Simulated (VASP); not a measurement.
These are PBE GGA, VASP's PBE PAW potentials (set 64) (plane waves; VASP) values and carry that method's errors.

The input files of a VASP run:

### INCAR
```
ALGO = Normal   # blocked Davidson
SIGMA = 0.1   # width (eV)
LREAL = F
ENCUT = 480   # plane-wave cut-off (eV)
LASPH = T   # aspherical one-centre terms
PREC = Accurate
LWAVE = F
ISMEAR = 1
ISIF = 2
SYSTEM = NiSi2
EDIFF = 1E-7
NELM = 100   # most electronic steps
GGA = PE   # PBE
LCHARG = F
LMAXMIX = 4
```

**POSCAR**
```
NiSi2
1
    0.0000000000     2.7255743733     2.7255743733
    2.7255743733     0.0000000000     2.7255743733
    2.7255743733     2.7255743733     0.0000000000
Si Ni
2 1
Direct
  0.2500000000   0.2500000000   0.2500000000
  0.7683447572   0.7316552428   0.7683447572
  0.0000000000   0.0000000000   0.0000000000
```

File KPOINTS:
```
kpoints
0
gamma
 10 10 10
```

POTCAR, in this order: Si Ni (PBE.64 set). Program: vasp_std.

The run wrote:

### OUTCAR
```
 ion  position               nearest neighbor table
   1  0.250  0.250  0.250-   3 2.36   3 2.36   3 2.36   3 2.36   2 2.63   2 2.73   2 2.73   2 2.73
                             2 2.73   2 2.83
   2  0.768  0.732  0.768-   3 2.30   3 2.30   3 2.42   3 2.42   1 2.63   1 2.73   1 2.73   1 2.73
                             1 2.73   1 2.83
   3  0.000  0.000  0.000-   2 2.30   2 2.30   1 2.36   1 2.36   1 2.36   1 2.36   2 2.42   2 2.42
  LATTYP: Found a face centered cubic cell.
 ALAT       =     5.4511487466
 Subroutine PRICEL returns:
 Original cell was already a primitive cell.
 Subroutine GETGRP returns: Found  4 space group operations
The static configuration has the point symmetry C_2v.
The dynamic configuration has the point symmetry C_2v.
 Subroutine INISYM returns: Found  4 space group operations
 Subroutine IBZKPT returns following result:
 Found    171 irreducible k-points:

 Following reciprocal coordinates:
            Coordinates               Weight
  0.000000  0.000000  0.000000      1.000000
  0.100000  0.000000  0.000000      4.000000
  0.000000  0.100000  0.000000      4.000000
  0.200000  0.000000  0.000000      4.000000
  0.000000  0.200000  0.000000      4.000000
  0.300000  0.000000  0.000000      4.000000
  0.000000  0.300000  0.000000      4.000000
  0.400000  0.000000  0.000000      4.000000
  0.000000  0.400000  0.000000      4.000000
  0.500000  0.000000  0.000000      2.000000
  0.000000  0.500000  0.000000      2.000000
  0.100000  0.100000  0.000000      4.000000
  0.100000  0.000000  0.100000      2.000000
  0.200000  0.100000  0.000000      8.000000
  0.000000  0.200000  0.100000      8.000000
  0.100000  0.000000  0.200000      4.000000
  0.200000  0.100000  0.200000      4.000000
  0.300000  0.100000  0.000000      8.000000
  0.000000  0.300000  0.100000      8.000000
  0.100000  0.000000  0.300000      4.000000
  0.300000  0.200000  0.300000      4.000000
  0.400000  0.100000  0.000000      8.000000
  0.000000  0.400000  0.100000      8.000000
  0.100000  0.000000  0.400000      4.000000
  0.400000  0.300000  0.400000      4.000000
  0.500000  0.100000  0.000000      8.000000
  0.000000  0.500000  0.100000      8.000000
  0.100000  0.000000  0.500000      4.000000
  0.500000  0.400000  0.500000      4.000000
 -0.400000  0.100000  0.000000      8.000000
  0.000000 -0.400000  0.100000      8.000000
  0.100000  0.000000 -0.400000      4.000000
 -0.400000  0.500000 -0.400000      4.000000
 -0.300000  0.100000  0.000000      8.000000
  0.000000 -0.300000  0.100000      8.000000
  0.100000  0.000000 -0.300000      4.000000
 -0.300000 -0.400000 -0.300000      4.000000
 -0.200000  0.100000  0.000000      8.000000
  0.000000 -0.200000  0.100000      8.000000
  0.100000  0.000000 -0.200000      4.000000
   k-points           NKPTS =    171   k-points in BZ     NKDIM =    171   number of bands    NBANDS=     13
   number of dos      NEDOS =    301   number of ions     NIONS =      3
   total plane-waves  NPLWV =  21952
   dimension x,y,z NGX =    28 NGY =   28 NGZ =   28
   dimension x,y,z NGXF=    56 NGYF=   56 NGZF=   56
   ions per type =               2   1
   PREC   = accura    normal or accurate (medium, high low for compatibility)
   ISTART =      0    job   : 0-new  1-cont  2-samecut
   ICHARG =      2    charge: 1-file 2-atom 10-const
   ISPIN  =      1    spin polarized calculation?
   LNONCOLLINEAR =      F non collinear calculations
   LSORBIT =      F    spin-orbit coupling
   INIWAV =      1    electr: 0-lowe 1-rand  2-diag
   ENCUT  =  480.0 eV  35.28 Ry    5.94 a.u.   6.89  6.89  6.89*2*pi/ulx,y,z
   NELM   =    100;   NELMIN=  2; NELMDL= -5     # of ELM steps
   EDIFF  = 0.1E-06   stopping-criterion for ELM
...
```

### OSZICAR
```
       N       E                     dE             d eps       ncg     rms          rms(c)
DAV:   1     0.684042320299E+02    0.68404E+02   -0.76026E+03  4470   0.133E+03
DAV:   2    -0.152842539581E+02   -0.83688E+02   -0.78731E+02  4616   0.243E+02
DAV:   3    -0.192580622659E+02   -0.39738E+01   -0.38712E+01  5795   0.592E+01
DAV:   4    -0.193335121065E+02   -0.75450E-01   -0.75271E-01  5179   0.785E+00
DAV:   5    -0.193355883403E+02   -0.20762E-02   -0.20758E-02  5836   0.138E+00    0.163E+01
DAV:   6    -0.243151323599E+02   -0.49795E+01   -0.55702E+01  4779   0.184E+02    0.258E+01
DAV:   7    -0.174653374867E+02    0.68498E+01   -0.16071E+01  5321   0.115E+02    0.417E+00
DAV:   8    -0.173738114901E+02    0.91526E-01   -0.23580E+00  6437   0.266E+01    0.259E+00
DAV:   9    -0.173327118582E+02    0.41100E-01   -0.28570E-01  5528   0.107E+01    0.623E-01
DAV:  10    -0.173310663751E+02    0.16455E-02   -0.10195E-02  6341   0.203E+00    0.296E-01
DAV:  11    -0.173311626190E+02   -0.96244E-04   -0.11006E-03  5857   0.336E-01    0.428E-02
DAV:  12    -0.173311985132E+02   -0.35894E-04   -0.48794E-05  5636   0.109E-01    0.237E-02
DAV:  13    -0.173312008314E+02   -0.23182E-05   -0.25265E-05  5315   0.103E-01    0.851E-03
DAV:  14    -0.173312011408E+02   -0.30935E-06   -0.20813E-06  5697   0.127E-02    0.430E-03
DAV:  15    -0.173312011474E+02   -0.66507E-08   -0.47488E-07  5599   0.159E-02
   1 F= -.17331201E+02 E0= -.17330961E+02  d E =-.720542E-03
```

### OUTCAR
```
------------------------ aborting loop because EDIFF is reached ----------------------------------------
  FORCE on cell =-STRESS in cart. coord.  units (eV):
  Direction    XX          YY          ZZ          XY          YZ          ZX
  --------------------------------------------------------------------------------------
  Total       -0.0653485      0.0732494     -0.0653485      0.0000000      0.0000000      0.6579488
  in kB       -2.5854862      2.8980824     -2.5854862      0.0000000      0.0000000     26.0314641
  external PRESSURE =      -0.7576300 kB  Pullay stress =       0.0000000 kB
  volume of cell :       40.50
      direct lattice vectors                 reciprocal lattice vectors
     0.000000000  2.725574373  2.725574373    -0.183447572  0.183447572  0.183447572
     2.725574373  0.000000000  2.725574373     0.183447572 -0.183447572  0.183447572
     2.725574373  2.725574373  0.000000000     0.183447572  0.183447572 -0.183447572
 POSITION                                       TOTAL-FORCE (eV/Angst)
 -----------------------------------------------------------------------------------
      1.36279      1.36279      1.36279         0.000000      0.293751      0.000000
      4.08836      4.18836      4.08836        -0.000000     -0.753680     -0.000000
      0.00000      0.00000      0.00000        -0.000000      0.459930     -0.000000
 -----------------------------------------------------------------------------------
    total drift:                                0.000000      0.000048      0.000001
  FREE ENERGIE OF THE ION-ELECTRON SYSTEM (eV)
  ---------------------------------------------------
  free  energy   TOTEN  =       -17.3312011474 eV

  energy  without entropy=      -17.3304806054  energy(sigma->0) =      -17.33096097
```
(Selected blocks of OUTCAR.)

### OUTCAR
```
 val. band max:       10.0337753012   @ k =   0.4000   0.0000  -0.4000

 cond. band min:      10.0379815235   @ k =  -0.4000   0.5000   0.1000


 Fermi energy:        10.0379124298

 k-point     1 :       0.0000    0.0000    0.0000
  band No.  band energies     occupation
      1      -3.5375      2.00000
      2       4.9815      2.00000
      3       5.0092      2.00000
      4       5.1055      2.00000
      5       6.6907      2.00000
      6       6.7096      2.00000
      7       9.5929      2.00000
      8      11.7072     -0.00000
      9      11.7178     -0.00000
     10      11.7454     -0.00000
     11      12.1303      0.00000
     12      12.4306      0.00000
     13      12.6503      0.00000

 k-point     2 :       0.1000    0.0000    0.0000
  band No.  band energies     occupation
      1      -3.3933      2.00000
      2       4.7501      2.00000
      3       5.0275      2.00000
      4       5.0845      2.00000
      5       6.6671      2.00000
      6       6.6891      2.00000
      7       9.4229      2.00000
      8      10.7057     -0.00000
      9      11.0559     -0.00000
     10      11.2431     -0.00000
     11      12.7468      0.00000
     12      12.9370      0.00000
     13      13.9001      0.00000

 k-point     3 :       0.0000    0.1000    0.0000
  band No.  band energies     occupation
      1      -3.3912      2.00000
      2       4.6858      2.00000
      3       5.0572      2.00000
      4       5.1509      2.00000
      5       6.6616      2.00000
      6       6.6780      2.00000
      7       9.3826      2.00000
      8      10.5757     -0.00000
      9      11.0888     -0.00000
     10      11.2015     -0.00000
     11      12.9833      0.00000
     12      13.2020      0.00000
     13      13.6473      0.00000

 k-point     4 :       0.2000    0.0000    0.0000
  band No.  band energies     occupation
      1      -2.9645      2.00000
      2       3.9053      2.00000
      3       5.1496      2.00000
...
```

The compound is NiSi2 in the fluorite structure. This cell was strained or had an atom moved on purpose. The run is not spin-polarised, so no magnetic state was tried.
